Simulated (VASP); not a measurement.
The input files of a VASP run:

INCAR:
```
ENCUT  =  400   ! plane-wave cut-off (eV)
LWAVE  =  .FALSE.
NSW  =  60   ! most ionic steps
ISPIN  =  2   ! spin-polarised
ISIF  =  3   ! ions, shape and volume
IBRION  =  2   ! conjugate gradients
NELM  =  100   ! most electronic steps
LORBIT  =  10
LMAXMIX  =  4
ISMEAR  =  1
LCHARG  =  .FALSE.
EDIFFG  =  -0.02
GGA  =  PS
EDIFF  =  1E-6   ! SCF stop (eV)
SIGMA  =  0.1   ! width (eV)
LASPH  =  .TRUE.
SYSTEM  =  Ni3Sn
PREC  =  Accurate
LREAL  =  .FALSE.   ! projection in real space or not
ALGO  =  Normal
MAGMOM  =  ...
```

File KPOINTS:
```
Automatic mesh
0
Gamma
6 6 7
0 0 0
```

POSCAR:
```
Ni3Sn
1
    2.6074349386    -4.5162102560     0.0000000000
    2.6074349386     4.5162102560    -0.0000000000
    0.0000000000    -0.0000000000     4.2075417751
Ni Sn
6 2
Direct
  0.8401575537   0.6803151075   0.2500000000
  0.1598424463   0.8401575537   0.7500000000
  0.3196848925   0.1598424463   0.2500000000
  0.1598424463   0.3196848925   0.7500000000
  0.8401575537   0.1598424463   0.2500000000
  0.6803151075   0.8401575537   0.7500000000
  0.3333330000   0.6666670000   0.2500000000
  0.6666670000   0.3333330000   0.7500000000
```

POTCAR, in this order: Ni Sn_d (PBE.64 set). Program: vasp_std.

Q: Translate this PBEsol calculation to the unnamed code.

A: One equivalent input (not run):
Unnamed-code input:
```yaml
crystal:
  lattice:
    - [2.6074349, -4.5162103, 0.0000000]
    - [2.6074349, 4.5162103, 0.0000000]
    - [0.0000000, 0.0000000, 4.2075418]
  atoms:
    - { symbol: Ni, position: [0.8401576, 0.6803151, 0.2500000] }
    - { symbol: Ni, position: [0.1598424, 0.8401576, 0.7500000] }
    - { symbol: Ni, position: [0.3196849, 0.1598424, 0.2500000] }
    - { symbol: Ni, position: [0.1598424, 0.3196849, 0.7500000] }
    - { symbol: Ni, position: [0.8401576, 0.1598424, 0.2500000] }
    - { symbol: Ni, position: [0.6803151, 0.8401576, 0.7500000] }
    - { symbol: Sn, position: [0.3333330, 0.6666670, 0.2500000] }
    - { symbol: Sn, position: [0.6666670, 0.3333330, 0.7500000] }
kpoints:
  mp_grid: { grid: [6, 6, 7] }
hamiltonian:
  xc: pbesol
  pseudopotentials: { kind: paw }
magnetization: { spin_polarized: true }
scf:
  occupations: { method: methfessel_paxton, width: 0.1 }
  max_iter: 100
relax:
  max_steps: 60
  f_tol: 0.02
  cell: {}
output: { forces: true, stress: true, eigenvalues: true }
```
The two are equivalent in intent, not identical: each code has its own PAW files, so the cut-off isn't converted (ENCUT is set for VASP's; basis.ecutwfc is left out, and the unnamed code then takes the one that its files recommend); the unnamed code stops its SCF on the density residual and VASP on the energy change (EDIFF).

The compound is Ni3Sn in the sg194 structure. The VASP run relaxes it; it started spin-polarised and ended non-magnetic. The starting moments are left out of both inputs here and should be set by site. Symmetry was kept, so distortions that lower it aren't found. The start is the result of an earlier pass.
